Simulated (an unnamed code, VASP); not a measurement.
## CuF: VASP beside the unnamed code

Wanted: the spread between two codes on one cell, functional and k mesh. The cell is generated by rule, not measured, and may not be a known phase. The cell is taken from a series of runs on this material, whose earlier steps may have relaxed or scaled it; both programs get it as it stands.

Program: the unnamed code. Level of theory: plane waves, with VASP 6.6.1 beside it; single point at r2SCAN. Results are calculated unless marked as measured.

The structure was built from a prototype and need not be the compound's stable phase.

### 1. Set-up

Symmetry: P2_1/m, No. 11, monoclinic system. The conventional cell has a = 2.738 Å, b = 5.477 Å, c = 2.738 Å, α = 90.00°, β = 90.00°, γ = 90.00°. Cu has 4 F at 1.95 to 2.27 Å nearest. Nearest to F lie 4 Cu at 1.95 to 2.27 Å. Farther neighbours and most contacts between anions are not listed.

Coordinates:

```cif
data_structure
_symmetry_space_group_name_H-M 'P2_1/m'
_symmetry_Int_Tables_number 11
_cell_length_a 2.7385
_cell_length_b 5.4769
_cell_length_c 2.7385
_cell_angle_alpha 90.000
_cell_angle_beta 90.000
_cell_angle_gamma 90.000
_cell_volume 41.07
loop_
_atom_site_label
_atom_site_type_symbol
_atom_site_symmetry_multiplicity
_atom_site_Wyckoff_symbol
_atom_site_fract_x
_atom_site_fract_y
_atom_site_fract_z
_atom_site_occupancy
Cu1 Cu 2 a 0.00000 0.00000 0.00000 1
F1 F 2 e 0.41073 0.75000 0.29991 1
```

### 2. VASP: single point, r2SCAN

A single point gives forces, pressure and levels at one fixed geometry, so differences don't come from the geometry; what else differs is listed under the comparison.

Lines of VASP's logs that name or quote its potential files are left out.

The input, INCAR:

```
SYSTEM = CuF
PREC = Accurate
ENCUT = 660
EDIFF = 1E-06
NELM = 120
ISMEAR = 1
SIGMA = 0.15
LREAL = .FALSE.
ALGO = Normal
METAGGA = R2SCAN
LASPH = .TRUE.
NBANDS = 24
LORBIT = 11
LWAVE = .FALSE.
LCHARG = .FALSE.
ISIF = 2
GGA_COMPAT = .FALSE.
EFERMI = MIDGAP
LMIXTAU = .TRUE.
KPAR = 2
```

The input, POSCAR:

```
CuF
1.0
    2.7384665451      0.0000000000      0.0000000000
    0.0000000000      2.7384665451      0.0000000000
    0.0000000000      0.0000000000      5.4769330902
Cu F
2 2
Direct
    0.0000000000      0.0000000000      0.0000000000
    0.0000000000      0.0000000000      0.5000000000
    0.4107292807      0.2999103564      0.2500000000
    0.5892707193      0.7000896436      0.7500000000
```

The input, KPOINTS:

```
Automatic mesh
0
Gamma
14 14 8
0 0 0
```

PAW data sets: Cu and F (PBE family, release 64).

Command:

```bash
mpirun -np 2 vasp_std
```

Numbers of over 12 decimals in the logs are rounded to 6 here.

What it wrote:

```text
[banner, memory and clock lines left out]
running    2 mpi-ranks, on    1 nodes
 distrk:  each k-point on    1 cores,    2 groups
 distr:  one band on    1 cores,    1 groups

 POSCAR found type information on POSCAR CuF
 POSCAR found :  2 types and       4 ions
|                                                                             |
|               ----> ADVICE to this user running VASP <----                  |
|                                                                             |
|     You enforced a specific xc type in the INCAR file but a different       |
|     [... a line on the potential file left out ...]
|     I HOPE YOU KNOW WHAT YOU ARE DOING!                                     |
|                                                                             |

 LDA part: xc-table for (None), standard interpolation
 POSCAR, INCAR and KPOINTS ok, starting setup
 FFT: planning ... GRIDC
 FFT: planning ... GRID_SOFT
 FFT: planning ... GRID
 WAVECAR not read
 entering main loop
       N       E                     dE             d eps       ncg     rms          rms(c)
DAV:   1     0.359341992483E+03    0.35934E+03   -0.21580E+04 25536   0.294E+03
DAV:   2     0.580124219259E+01   -0.35354E+03   -0.33401E+03 24592   0.502E+02
DAV:   3    -0.400365355652E+02   -0.45838E+02   -0.44395E+02 30976   0.200E+02
DAV:   4    -0.412367214050E+02   -0.12002E+01   -0.11981E+01 28488   0.337E+01
DAV:   5    -0.412520566816E+02   -0.15335E-01   -0.15334E-01 32280   0.343E+00    0.874E+00
DAV:   6    -0.348142209306E+02    0.64378E+01   -0.16140E+01 31808   0.879E+01    0.696E+00
DAV:   7    -0.310259197831E+02    0.37883E+01   -0.34866E+00 32216   0.441E+01    0.221E+00
DAV:   8    -0.316655666874E+02   -0.63965E+00   -0.65236E-01 31976   0.149E+01    0.735E-01
DAV:   9    -0.315397903525E+02    0.12578E+00   -0.21278E-01 29216   0.638E+00    0.901E-01
DAV:  10    -0.317177456483E+02   -0.17796E+00   -0.25941E-01 32328   0.847E+00    0.528E-01
DAV:  11    -0.317065914902E+02    0.11154E-01   -0.86069E-03 35608   0.145E+00    0.346E-01
DAV:  12    -0.317169874327E+02   -0.10396E-01   -0.11656E-02 30952   0.150E+00    0.141E-01
DAV:  13    -0.317190122539E+02   -0.20248E-02   -0.26300E-03 34312   0.731E-01    0.564E-02
DAV:  14    -0.317192689734E+02   -0.25672E-03   -0.66205E-04 34344   0.464E-01    0.279E-02
DAV:  15    -0.317192797818E+02   -0.10808E-04   -0.66050E-05 34856   0.195E-01    0.754E-03
DAV:  16    -0.317192857144E+02   -0.59327E-05   -0.11500E-05 29272   0.400E-02    0.213E-03
DAV:  17    -0.317192868464E+02   -0.11320E-05   -0.18951E-06 17632   0.202E-02    0.136E-03
DAV:  18    -0.317192879362E+02   -0.10898E-05   -0.80034E-07 17416   0.120E-02    0.984E-05
DAV:  19    -0.317192880135E+02   -0.77262E-07   -0.10073E-07 12448   0.494E-03
   1 F= -.31719288E+02 E0= -.31719898E+02  d E =0.183112E-02
```

From OUTCAR (step 2):

```text
ion  position               nearest neighbor table
   1  0.000  0.000  0.000-   3 1.95   4 1.95   4 2.27   3 2.27   2 2.74   2 2.74
   2  0.000  0.000  0.500-   3 1.95   4 1.95   4 2.27   3 2.27   1 2.74   1 2.74
   3  0.411  0.300  0.250-   1 1.95   2 1.95   1 2.27   2 2.27
   4  0.589  0.700  0.750-   1 1.95   2 1.95   1 2.27   2 2.27

  LATTYP: Found a simple tetragonal cell.
 ALAT       =     2.7384665451
 C/A-ratio  =     2.0000000000

 Subroutine GETGRP returns: Found  4 space group operations
 (whereof  2 operations were pure point group operations)

The static configuration has the point symmetry S_2 .
 The point group associated with its full space group is C_2h.

 Found    500 irreducible k-points:

   k-points           NKPTS =    500   k-points in BZ     NKDIM =    500   number of bands    NBANDS=     24

   dimension x,y,z NGX =    24 NGY =   24 NGZ =   48
   dimension x,y,z NGXF=    48 NGYF=   48 NGZF=   96

   ENCUT  =  660.0 eV  48.51 Ry    6.96 a.u.   5.74  5.74 11.47*2*pi/ulx,y,z

   NELECT =      36.0000    total number of electrons

 k-points in reciprocal lattice and weights: Automatic mesh
   0.00000000  0.00000000  0.00000000       0.001
   0.07142857  0.00000000  0.00000000       0.001
   0.00000000  0.07142857  0.00000000       0.001
   0.14285714  0.00000000  0.00000000       0.001
   0.00000000  0.14285714  0.00000000       0.001
   0.21428571  0.00000000  0.00000000       0.001
   0.00000000  0.21428571  0.00000000       0.001
   0.28571429  0.00000000  0.00000000       0.001
   0.00000000  0.28571429  0.00000000       0.001
[...]
-0.42857143  0.50000000  0.50000000       0.001
   0.50000000  0.50000000  0.50000000       0.001

 average (electrostatic) potential at core
       1 -69.9939       2 -69.9939       3 -79.9868       4 -79.9868

 E-fermi :   5.5626

 k-point     1 :       0.0000    0.0000    0.0000
  band No.  band energies     occupation
    ...
     14       4.2676      2.00000
     15       4.4085      2.00000
     16       4.4608      2.00000
     17       4.5093      2.00000
     18       4.7460      2.00000
     19       5.9444     -0.00188
     20       9.7093      0.00000
     21      10.7903      0.00000
     22      18.8845      0.00000
     23      21.1639      0.00000
    ...

 k-point     2 :       0.0714    0.0000    0.0000
  band No.  band energies     occupation
    ...
     14       4.2386      2.00000
     15       4.3957      2.00000
     16       4.4609      2.00000
     17       4.5406      2.00000
     18       4.7605      2.00000
     19       5.9538     -0.00141
     20       9.9229      0.00000
     21      10.7699      0.00000
     22      18.7599      0.00000
     23      20.9174      0.00000
    ...

 k-point     3 :       0.0000    0.0714    0.0000
  band No.  band energies     occupation
    ...
     14       4.2517      2.00000
     15       4.4040      2.00000
     16       4.4390      2.00000
     17       4.4965      2.00000
     18       4.7488      2.00000
     19       5.9588     -0.00120
     20       9.9188      0.00000
     21      10.7856      0.00000
     22      18.6078      0.00000
     23      20.7068      0.00000
    ...

  Total        3.9360640      2.1582118      3.8619213     -0.5948481      0.0000000      0.0000000
  in kB      153.5396070     84.1884138    150.6474168    -23.2040782      0.0000000      0.0000000
  external PRESSURE =     129.4584792 kB  Pullay stress =       0.0000000 kB

  energy-cutoff  :      660.00
  volume of cell :       41.07
      direct lattice vectors                 reciprocal lattice vectors
     2.738466545  0.000000000  0.000000000     0.365167872  0.000000000  0.000000000
     0.000000000  2.738466545  0.000000000     0.000000000  0.365167872  0.000000000
     0.000000000  0.000000000  5.476933090     0.000000000  0.000000000  0.182583936

 POSITION                                       TOTAL-FORCE (eV/Angst)
 -----------------------------------------------------------------------------------
      0.00000      0.00000      0.00000         0.000000      0.000000      0.000000
      0.00000      0.00000      2.73847         0.000000      0.000000      0.000000
      1.12477      0.82129      1.36923        -0.199628      0.246570      0.000000
      1.61370      1.91717      4.10770         0.199628     -0.246570      0.000000
 -----------------------------------------------------------------------------------
    total drift:                                0.000000      0.000000      0.000000

  FREE ENERGIE OF THE ION-ELECTRON SYSTEM (eV)
  ---------------------------------------------------
  free  energy   TOTEN  =       -31.7192880135 eV

  energy  without entropy=      -31.7211191376  energy(sigma->0) =      -31.71989839

 total charge
# of ion       s       p       d       tot
------------------------------------------
    1        0.281   0.220   9.422   9.923
    2        0.281   0.220   9.422   9.923
    3        1.747   4.358   0.000   6.104
    4        1.747   4.358   0.000   6.104
--------------------------------------------------
tot          4.055   9.156  18.844  32.054

[... 3 further parts left out ...]
```

This run has no spin polarisation, although Cu can carry a moment. The gap is read on the k-mesh alone, so it is an upper bound where the band edges lie off the mesh. The PAW data sets were made with PBE, which is usual practice but a small mismatch for other functionals. Methfessel-Paxton smearing is not meant for a cell with a gap.

### 3. The unnamed code: single point, r2SCAN

The unnamed code runs on its default PAW (the set named soft_2) files.

The same cell, functional, mesh and smearing now go to the unnamed code, which takes its cutoff from its data sets.

The input, input.yaml:

```yaml
crystal:
  lattice:
    - [2.7384665451, 0.0, 0.0]
    - [0.0, 2.7384665451, 0.0]
    - [0.0, 0.0, 5.4769330902]
  atoms:
    - { symbol: Cu, position: [0.0, 0.0, 0.0] }
    - { symbol: Cu, position: [0.0, 0.0, 0.5] }
    - { symbol: F, position: [0.4107292807, 0.2999103564, 0.25] }
    - { symbol: F, position: [0.5892707193, 0.7000896436, 0.75] }
kpoints:
  mp_grid: { grid: [14, 14, 8] }
hamiltonian:
  xc: r2scan
scf:
  occupations: { method: methfessel_paxton, width: 0.15 }
output:
  forces: true
  stress: true
  eigenvalues: true
```

Command:

```bash
dft run input.yaml --threads 4 --pin off --max-ram 7168MiB --backend cpu --events-out ev --progress --plain --runs-dir out
```

What it wrote:

```text
Engine: dft, aarch64-unknown-linux-gnu
Pseudopotentials: kind: paw
Pseudopotential: Cu, paw, valence charge 19, recommended cutoff 500 eV (meta_gga), Cu.paw
Pseudopotential: F, paw, valence charge 7, recommended cutoff 500 eV (meta_gga), F.paw
Functional definition: r2SCAN
  parameter k0 = 0.174
  parameter k1 = 0.065
  parameter a1 = 4.9479
  exchange = r2scan_x(k0 = k0, k1 = k1, a1 = a1)
  correlation = r2scan_c
Crystal: 4 atoms, lattice volume = 41.073 Å³
Basis set: ecut = 500 eV, 983 PW (Γ), exchange–correlation on 80×80×160 points (64 copies of the dense FFT grid, shifted against one another)
Bands: 32, of which v1, the nominal top of the filled ones, is band 26 counted from 1 (25 counted from 0)
Symmetry: 4 space group operations
Space group: P21/m (ITA 11), of the structure as read, at distance tolerance 3.5e-5 Å
k-points: 500 of 1568
Non-local potential: Cu, projectors of the file, l = 0: 3, l = 1: 2, l = 2: 3, l = 3: 1
Non-local potential: F, projectors of the file, l = 0: 2, l = 1: 2, l = 2: 1
PAW form: soft (Blöchl's): semilocal exchange-correlation on the pseudo side does not see the compensation charge
PAW frozen core: Cu, regenerated for the run's functional (the file was generated under x = pbe(κ = 0.804, μ = 0.219515), c = pbe(β = 0.066725))
PAW frozen core: F, regenerated for the run's functional (the file was generated under x = pbe(κ = 0.804, μ = 0.219515), c = pbe(β = 0.066725))
PAW one-centre angular grid: Cu, 590 points (default); XC on 160 Gauss nodes
PAW one-centre angular grid: F, 302 points (default); XC on 160 Gauss nodes
Initial density: superposition of atomic densities (neutral atoms: chi_scale 0, normalization atom), corrected by the library's trained network
Initial wavefunctions: pseudopotential atomic-orbital guess
Functional: x = r2scan, c = r2scan; τ floored in thin density (d = 2e-4 eV/Å³)
SCF iter   1: F=—  HF=-14880.061539 eV  |F-HF|=—  |Δ(HF+E_count)|=         —  Δρ=3.77e-2  dr2=3.22e-1  dr2_τ=5.37e-2  ethr=1.77e-3  ⟨swp⟩=5.0  Hψ=54994  notcnv=0  defer=8
preconditioner: auto → none  [insulator: Δε(μ)=0.459 eV  Ē_g=14.474 eV  σ=0.150 eV  W_gap=1.05  n_scr=16 (ndim 8)  ℏωp=34.8 eV  f_vac=0.000  D(μ)=-0.02/eV (n_scr^D=0)  ε∞_Penn≈6.8]
SCF iter   2: F=—  HF=-14880.114850 eV  |F-HF|=—  |Δ(HF+E_count)|=   5.33e-2  S|Δr|=    0.00e0  Δρ=3.57e-2  dr2=3.03e-1  dr2_τ=4.13e-3  ethr=6.19e-4  ⟨swp⟩=2.2  Hψ=34110  notcnv=0  defer=709
SCF iter   3: F=—  HF=-14880.028879 eV  |F-HF|=—  |Δ(HF+E_count)|=   8.60e-2  S|Δr|=    0.00e0  Δρ=9.57e-3  dr2=1.87e-2  dr2_τ=7.22e-4  ethr=5.82e-4  ⟨swp⟩=2.0  Hψ=23410  notcnv=0  defer=708
SCF iter   4: F=—  HF=-14880.026675 eV  |F-HF|=—  |Δ(HF+E_count)|=   2.20e-3  S|Δr|=    0.00e0  Δρ=2.27e-3  dr2=1.31e-3  dr2_τ=1.36e-4  ethr=3.59e-5  ⟨swp⟩=1.3  Hψ=19850  notcnv=0  defer=206
automatic band count: iteration 4 solves 31 bands in place of 32: the levels show a gap, and the empty bands left out lie too high to hold charge; the band table lists the bands solved (type scf.n_extra_bands for more)
SCF iter   5: F=—  HF=-14880.026454 eV  |F-HF|=—  |Δ(HF+E_count)|=   2.21e-4  S|Δr|=    0.00e0  Δρ=2.18e-4  dr2=7.29e-6  dr2_τ=1.44e-6  ethr=2.52e-6  ⟨swp⟩=2.4  Hψ=21849  notcnv=0  defer=206
SCF iter   6: F=—  HF=-14880.026452 eV  |F-HF|=—  |Δ(HF+E_count)|=   1.52e-6  S|Δr|=    0.00e0  Δρ=1.06e-4  dr2=2.87e-6  dr2_τ=1.54e-7  ethr=1.40e-8  ⟨swp⟩=2.0  Hψ=24038  notcnv=0  defer=206
SCF iter   7: F=-14880.026452 eV  HF=-14880.026452 eV  |F-HF|=1.82e-8  |Δ(HF+E_count)|=   3.65e-7  S|Δr|=    0.00e0  Δρ=1.57e-5  dr2=5.96e-8  dr2_τ=5.40e-9  ethr=1.92e-10  ⟨swp⟩=5.8  Hψ=70330  notcnv=0
SCF 1 converged in 7 iterations: F = -14880.026452 eV  dr2 = 5.96e-8
  greatest PAW one-centre occupation: 1.000 electrons in one spin orbital (limit 2), on the Cu atom at site 1 (counted from 0), in its partial waves of l = 1
SCF converged after 7 iterations
Stability not checked: this state was not tested for a lower state beside it, because cold or Methfessel-Paxton smearing, or corrected tetrahedra, fill the levels in a way that the test cannot read (fill_not_monotonic; see scf.lower_state_search)
Free energy (F): -14880.026452 eV
Harris-Foulkes:  -14880.026452 eV  (|F-HF|=1.82e-8)
Internal energy: -14880.027022 eV  (E = F + TS)
E sigma→0 (E₀):  -14880.026595 eV
Entropy (-TS):   0.000570 eV (0.142 meV/atom)
Fermi energy:    12.217611 eV
Step filling:    the computed levels leave a gap of 0.3988 eV = 2.7 smearing widths at the electron count; against every level under it full and every level over it empty, smearing changes F+E_penalty+E_count by +0.089 meV and its σ→0 estimate by -0.054 meV
--- Per-component energies (eV) ---
  E_band       = -909.807165
  E_kinetic    = 1019.503585
  E_local      = -10018.270237  (includes V_loc(G=0)·N_el)
  E_nonlocal   = 980.125833
  E_hartree    = 4367.766930
  E_xc         = -320.867263
  E_vxc        = -471.758830  (∫ρ·V_xc dr)
  E_paw        = -3798.294721  (= ΣΔE_a)
  E_vpaw       = -1187.696435  (= ΣTr[D̂ρ^β])
  E_aug_tail   = 0.002509  (compensation charges beyond the density's cutoff)
  E_vtau       = 32.768459  (kinetic-family band-sum trace: ∫τ·v_τ [+ j·A + Jᵃ·Aᵃ] dr)
  E_ewald      = -7109.328659
  E_core_change = -0.664999  (= ΣΔE_core)
  E_smearing   = 0.000570  (= −TS)
  E_closure    = 0.000000  (closes the sum)
  Σ components = -14880.026452   (vs F -14880.026452, Δ=0.00e0)
--- Forces (eV/Å), atoms counted from 1 ---
  atom   1  Cu    -0.00000000    -0.00000000    -0.00000000
  atom   2  Cu    -0.00000000    -0.00000000     0.00000000
  atom   3  F     -0.27660418     0.18331838     0.00000000
  atom   4  F      0.27660418    -0.18331838     0.00000000
  max |Σ_I F_I| component: 2.78e-17 eV/Å
--- Stress (GPa, compression-positive) ---
       14.926596      -2.794093       0.000000
       -2.794104       8.480798       0.000000
        0.000000       0.000000      14.204410
  P = ⅓ Tr σ = 12.5373 GPa (125.373 kbar)
--- Band table (eV; the first three rows and the last of 500) ---
  k-point 0: bands = [... 22 lower, 10.8560, 10.9090, 10.9607, 11.1946, 12.4046, 16.1809, 17.2488, 25.3591, ... 1 higher]
  k-point 1: bands = [... 22 lower, 10.8462, 10.9049, 10.9738, 11.1313, 12.4388, 15.6282, 17.8963, 25.4489, ... 1 higher]
  k-point 2: bands = [... 22 lower, 10.8050, 10.8806, 10.9982, 11.0072, 12.5747, 14.8259, 18.9803, 24.5081, ... 1 higher]
  k-point 499: bands = [... 22 lower, 11.2440, 11.2440, 11.6612, 11.6612, 17.2341, 17.2341, 20.3461, 20.3461, ... 1 higher]
```

Wall time 16 s (4 threads of Arm Neoverse V1, shared host).

In the SCF lines HF is the Harris–Foulkes energy and dr2 the Hartree energy of the density residual, in eV; the loop may stop once dr2 is under the threshold and the program's other checks hold. Hψ counts applications of the Hamiltonian.

The run ends at a pressure of 12.54 GPa, with forces up to 0.33 eV/Å.

### 4. Side by side

Known differences besides the PAW data sets themselves: VASP keeps PBE cores, the unnamed code makes them for the functional; the data sets differ in valence electrons: 52 a cell in the unnamed code, 36 in VASP; the data sets hold 52 valence electrons in the unnamed code (default PAW (the set named soft_2) files) and 36 in VASP; the cutoff is 500 eV in the unnamed code and 660 eV in VASP. Total energies have different zeros and are not compared.

Compared:

```tsv
quantity	unnamed code	VASP	difference
pressure (GPa)	12.54	12.95	-0.41
gap on the k mesh (eV)	0.399	0.391	+0.008
```

Forces (eV/Å; atoms numbered as in POSCAR):

```tsv
atom	unnamed code x, y, z	VASP x, y, z
Cu1	0.000, 0.000, 0.000	0.000, 0.000, 0.000
Cu2	0.000, 0.000, 0.000	0.000, 0.000, 0.000
F3	-0.277, 0.183, 0.000	-0.200, 0.247, 0.000
F4	0.277, -0.183, 0.000	0.200, -0.247, 0.000
```

The forces differ by 41 meV/Å r.m.s., which is 31.4 % of the r.m.s. force of 0.13 eV/Å (both taken over all components).

### 5. Further runs

The difference is large enough to ask for its cause, so further runs change the set-up of one program at a time, as the table lists.

```tsv
run	r.m.s. force difference (meV/Å)
as above	41
VASP with the data sets Cu_sv_GW and F and a cutoff of 770 eV	8
```

(Continued in part 2 of 2.)

[Lines on the potential files, build, host, timing and source positions are cut from VASP's logs without a mark.]

[Logs are printed without paths, hosts, clocks, repeated set-up lines and the standing remarks that a program may print on its own settings, such as how far it seeks lower states.]

[Hosts, paths, dates, database ids (printed as entryN), source tags and the programs' standing remarks are cut or masked in the printed files.]
